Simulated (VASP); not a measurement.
OSZICAR of a VASP run on FeF3 (space group R-3c):

### OSZICAR
```
...
DAV:   1    -0.466860245884E+02   -0.11507E+00   -0.16173E+01   912   0.275E+01    0.320E+00
DAV:   2    -0.465941300423E+02    0.91895E-01   -0.78364E-01  1294   0.814E+00    0.157E+00
DAV:   3    -0.465820774716E+02    0.12053E-01   -0.76882E-02  1062   0.682E+00    0.193E+00
DAV:   4    -0.465808090297E+02    0.12684E-02   -0.57038E-03  1070   0.647E-01    0.614E-01
DAV:   5    -0.465794509249E+02    0.13581E-02   -0.28609E-03  1328   0.789E-01    0.233E-01
DAV:   6    -0.465791869158E+02    0.26401E-03   -0.60423E-04  1016   0.189E-01    0.545E-02
DAV:   7    -0.465792061034E+02   -0.19188E-04   -0.51625E-05  1320   0.664E-02    0.388E-02
DAV:   8    -0.465792072949E+02   -0.11915E-05   -0.54182E-06  1068   0.415E-02    0.151E-02
DAV:   9    -0.465792100635E+02   -0.27686E-05   -0.39491E-06   908   0.137E-02    0.647E-03
DAV:  10    -0.465792105268E+02   -0.46335E-06   -0.50750E-07   648   0.107E-02
  11 F= -.46579211E+02 E0= -.46542267E+02  d E =-.283680E-01  mag=     9.6213
       N       E                     dE             d eps       ncg     rms          rms(c)
DAV:   1    -0.465914640889E+02   -0.12254E-01   -0.72183E+00   912   0.178E+01    0.119E+00
DAV:   2    -0.465970225951E+02   -0.55585E-02   -0.18072E-01  1038   0.310E+00    0.683E-01
DAV:   3    -0.465937975941E+02    0.32250E-02   -0.38147E-03  1320   0.105E+00    0.412E-01
DAV:   4    -0.465927820587E+02    0.10155E-02   -0.14332E-03  1316   0.576E-01    0.235E-01
DAV:   5    -0.465927441473E+02    0.37911E-04   -0.28832E-04  1298   0.127E-01    0.693E-02
DAV:   6    -0.465927440247E+02    0.12262E-06   -0.17966E-05  1348   0.881E-02    0.310E-02
DAV:   7    -0.465927461831E+02   -0.21584E-05   -0.37603E-06   908   0.287E-02    0.245E-02
DAV:   8    -0.465927476368E+02   -0.14537E-05   -0.15229E-06   624   0.216E-02    0.355E-03
DAV:   9    -0.465927478547E+02   -0.21788E-06   -0.78954E-07   576   0.109E-02
  12 F= -.46592748E+02 E0= -.46556817E+02  d E =-.135373E-01  mag=     9.6530
       N       E                     dE             d eps       ncg     rms          rms(c)
DAV:   1    -0.465946261113E+02   -0.18785E-02   -0.38373E+01   912   0.409E+01    0.275E+00
DAV:   2    -0.466285640260E+02   -0.33938E-01   -0.10338E+00  1050   0.729E+00    0.161E+00
DAV:   3    -0.466118479093E+02    0.16716E-01   -0.24525E-02  1362   0.328E+00    0.113E+00
DAV:   4    -0.466054762951E+02    0.63716E-02   -0.89803E-03  1318   0.166E+00    0.703E-01
DAV:   5    -0.466048514187E+02    0.62488E-03   -0.25639E-03  1410   0.544E-01    0.222E-01
DAV:   6    -0.466048520293E+02   -0.61057E-06   -0.28786E-04  1322   0.350E-01    0.810E-02
DAV:   7    -0.466048632900E+02   -0.11261E-04   -0.37508E-05  1164   0.461E-02    0.536E-02
DAV:   8    -0.466048704347E+02   -0.71447E-05   -0.99231E-06  1160   0.435E-02    0.100E-02
DAV:   9    -0.466048713609E+02   -0.92623E-06   -0.19457E-06   754   0.151E-02
  13 F= -.46604871E+02 E0= -.46571999E+02  d E =-.256608E-01  mag=     9.7227
       N       E                     dE             d eps       ncg     rms          rms(c)
DAV:   1    -0.466049108035E+02   -0.40369E-04   -0.16635E-01   936   0.270E+00    0.182E-01
DAV:   2    -0.466050244102E+02   -0.11361E-03   -0.40208E-03  1056   0.468E-01    0.107E-01
DAV:   3    -0.466049540767E+02    0.70334E-04   -0.79519E-05  1340   0.121E-01    0.620E-02
DAV:   4    -0.466049305556E+02    0.23521E-04   -0.26497E-05  1220   0.562E-02    0.216E-02
DAV:   5    -0.466049294176E+02    0.11381E-05   -0.50966E-06  1022   0.215E-02    0.992E-03
DAV:   6    -0.466049294523E+02   -0.34694E-07   -0.29742E-07   510   0.111E-02
  14 F= -.46604929E+02 E0= -.46571828E+02  d E =-.257189E-01  mag=     9.7185
       N       E                     dE             d eps       ncg     rms          rms(c)
DAV:   1    -0.466116278431E+02   -0.66984E-02   -0.23234E-01   936   0.359E+00    0.683E-01
DAV:   2    -0.466062463932E+02    0.53814E-02   -0.15239E-02  1384   0.141E+00    0.334E-01
DAV:   3    -0.466057708752E+02    0.47552E-03   -0.31441E-03  1060   0.135E+00    0.409E-01
DAV:   4    -0.466056542487E+02    0.11663E-03   -0.19473E-04  1216   0.147E-01    0.156E-01
DAV:   5    -0.466055655280E+02    0.88721E-04   -0.13159E-04  1358   0.149E-01    0.622E-02
DAV:   6    -0.466055485835E+02    0.16944E-04   -0.38377E-05  1040   0.481E-02    0.108E-02
DAV:   7    -0.466055493417E+02   -0.75818E-06   -0.22266E-06   710   0.112E-02
  15 F= -.46605549E+02 E0= -.46571643E+02  d E =-.619889E-03  mag=     9.7043
       N       E                     dE             d eps       ncg     rms          rms(c)
DAV:   1    -0.466055497675E+02   -0.11840E-05   -0.16571E-05  1030   0.361E-02    0.630E-03
DAV:   2    -0.466055494984E+02    0.26917E-06   -0.79831E-07   498   0.763E-03
  16 F= -.46605549E+02 E0= -.46571643E+02  d E =-.620046E-03  mag=     9.7043
       N       E                     dE             d eps       ncg     rms          rms(c)
DAV:   1    -0.466062399734E+02   -0.69021E-03   -0.44270E-02   936   0.146E+00    0.196E-01
DAV:   2    -0.466058411566E+02    0.39882E-03   -0.13097E-03  1368   0.370E-01    0.101E-01
DAV:   3    -0.466057775222E+02    0.63634E-04   -0.25134E-04  1122   0.375E-01    0.119E-01
DAV:   4    -0.466057620331E+02    0.15489E-04   -0.22836E-05  1312   0.683E-02    0.413E-02
DAV:   5    -0.466057532009E+02    0.88322E-05   -0.11668E-05  1332   0.532E-02    0.139E-02
DAV:   6    -0.466057514860E+02    0.17149E-05   -0.36635E-06   834   0.163E-02    0.387E-03
DAV:   7    -0.466057516099E+02   -0.12398E-06   -0.26653E-07   522   0.669E-03
  17 F= -.46605752E+02 E0= -.46571919E+02  d E =-.202112E-03  mag=     9.7053
       N       E                     dE             d eps       ncg     rms          rms(c)
DAV:   1    -0.466062806030E+02   -0.52912E-03   -0.42531E-02   912   0.143E+00    0.191E-01
DAV:   2    -0.466059010353E+02    0.37957E-03   -0.12577E-03  1374   0.364E-01    0.993E-02
DAV:   3    -0.466058405524E+02    0.60483E-04   -0.23958E-04  1136   0.365E-01    0.118E-01
DAV:   4    -0.466058260133E+02    0.14539E-04   -0.21632E-05  1294   0.637E-02    0.404E-02
DAV:   5    -0.466058174904E+02    0.85229E-05   -0.11234E-05  1338   0.543E-02    0.136E-02
DAV:   6    -0.466058158553E+02    0.16351E-05   -0.34919E-06   804   0.156E-02    0.402E-03
DAV:   7    -0.466058159724E+02   -0.11706E-06   -0.28094E-07   534   0.669E-03
  18 F= -.46605816E+02 E0= -.46572050E+02  d E =-.266474E-03  mag=     9.7063
       N       E                     dE             d eps       ncg     rms          rms(c)
DAV:   1    -0.466058046292E+02    0.11226E-04   -0.36777E-02   912   0.127E+00    0.653E-02
DAV:   2    -0.466058812000E+02   -0.76571E-04   -0.95728E-04  1176   0.281E-01    0.586E-02
DAV:   3    -0.466058791383E+02    0.20617E-05   -0.23420E-05  1224   0.823E-02    0.280E-02
DAV:   4    -0.466058774054E+02    0.17329E-05   -0.24013E-06   844   0.265E-02    0.178E-02
DAV:   5    -0.466058767309E+02    0.67449E-06   -0.19214E-06   594   0.217E-02
  19 F= -.46605877E+02 E0= -.46571913E+02  d E =-.607585E-04  mag=     9.7024
       N       E                     dE             d eps       ncg     rms          rms(c)
DAV:   1    -0.466054962536E+02    0.38115E-03   -0.18452E-01   912   0.284E+00    0.147E-01
DAV:   2    -0.466058787227E+02   -0.38247E-03   -0.48083E-03  1168   0.628E-01    0.132E-01
DAV:   3    -0.466058691694E+02    0.95534E-05   -0.11680E-04  1206   0.182E-01    0.617E-02
DAV:   4    -0.466058607156E+02    0.84538E-05   -0.12696E-05  1184   0.590E-02    0.398E-02
DAV:   5    -0.466058572885E+02    0.34271E-05   -0.11104E-05  1268   0.445E-02    0.104E-02
DAV:   6    -0.466058575185E+02   -0.23008E-06   -0.22632E-06   674   0.183E-02
  20 F= -.46605858E+02 E0= -.46571472E+02  d E =-.415461E-04  mag=     9.6937
       N       E                     dE             d eps       ncg     rms          rms(c)
DAV:   1    -0.466058048717E+02    0.52417E-04   -0.41772E-02   912   0.135E+00    0.671E-02
DAV:   2    -0.466058897021E+02   -0.84830E-04   -0.10675E-03  1160   0.286E-01    0.581E-02
DAV:   3    -0.466058874258E+02    0.22763E-05   -0.24274E-05  1216   0.808E-02    0.300E-02
DAV:   4    -0.466058853186E+02    0.21072E-05   -0.25545E-06   810   0.258E-02    0.187E-02
DAV:   5    -0.466058841421E+02    0.11766E-05   -0.22129E-06   646   0.219E-02    0.658E-03
DAV:   6    -0.466058842231E+02   -0.81051E-07   -0.12553E-06   468   0.158E-02
  21 F= -.46605884E+02 E0= -.46571694E+02  d E =-.682507E-04  mag=     9.6977
       N       E                     dE             d eps       ncg     rms          rms(c)
DAV:   1    -0.466059657461E+02   -0.81604E-04   -0.15617E-02   912   0.839E-01    0.712E-02
DAV:   2    -0.466059365260E+02    0.29220E-04   -0.55703E-04  1196   0.204E-01    0.378E-02
DAV:   3    -0.466059301124E+02    0.64136E-05   -0.42063E-05  1106   0.163E-01    0.449E-02
DAV:   4    -0.466059294135E+02    0.69885E-06   -0.30111E-06   830   0.152E-02
  22 F= -.46605929E+02 E0= -.46571737E+02  d E =-.451904E-04  mag=     9.6974
       N       E                     dE             d eps       ncg     rms          rms(c)
DAV:   1    -0.466063593266E+02   -0.42921E-03   -0.13973E-01   912   0.251E+00    0.213E-01
DAV:   2    -0.466060955673E+02    0.26376E-03   -0.49583E-03  1178   0.605E-01    0.112E-01
DAV:   3    -0.466060361420E+02    0.59425E-04   -0.37642E-04  1106   0.487E-01    0.135E-01
DAV:   4    -0.466060302872E+02    0.58549E-05   -0.28326E-05  1074   0.461E-02    0.407E-02
DAV:   5    -0.466060239489E+02    0.63383E-05   -0.14980E-05  1308   0.623E-02    0.140E-02
DAV:   6    -0.466060225300E+02    0.14189E-05   -0.29660E-06   804   0.144E-02    0.522E-03
DAV:   7    -0.466060225167E+02    0.13325E-07   -0.22216E-07   456   0.873E-03
  23 F= -.46606023E+02 E0= -.46571816E+02  d E =-.138294E-03  mag=     9.6965
```

Which electronic solver shows in the log?

It is blocked Davidson (ALGO = Normal, or the opening steps of other solvers). The INCAR had ALGO = Normal.

How was spin treated?

Collinear spin (ISPIN = 2): the summary line carries one mag value, 9.70 μB in the cell.

Can the final energy be trusted as converged?

The calculation finished and met its thresholds. It stopped with EDIFF = 1E-6, NELM = 100, NSW = 50 and EDIFFG = -0.01 after 23 ionic steps (PBEsol GGA, plane waves, VASP's PBE PAW potentials (set 64)). At this cut-off the stress carries a Pulay error, which pulls relaxed volumes low. Energy and stress use the plane-wave basis of the starting cell. The moments were started parallel, and other spin orders were not tried in this run.

The structure comes from a measured FeF3 entry of the Crystallography Open Database, whose conditions weren't checked. This run relaxes it. Symmetry was kept, so distortions that lower it aren't found. The k-mesh is coarse (spacing up to 0.52 per Å, 2π included), so the numbers may not be converged in it. The run is one of a series of settings (EDIFFG = -0.01, IBRION = 2, ISIF = 3, NSW = 50 against the base run), some of them coarse on purpose.
